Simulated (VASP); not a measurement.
Method: PBEsol GGA, VASP's PBE PAW potentials (set 64) (plane waves; VASP). Each cell was relaxed at this level.

Which of these has an unstable (imaginary) mode at Γ?
A) HfO2, Fm-3m (225)
B) Sn3Sb, Pm-3m (221)
C) SnS, F-43m (216)
D) Sn, Fd-3m (227)

B, Sn3Sb, Pm-3m (221). Its optical Γ-point modes are 71i (×3), 31i (×3), 61 (×3) cm⁻¹.
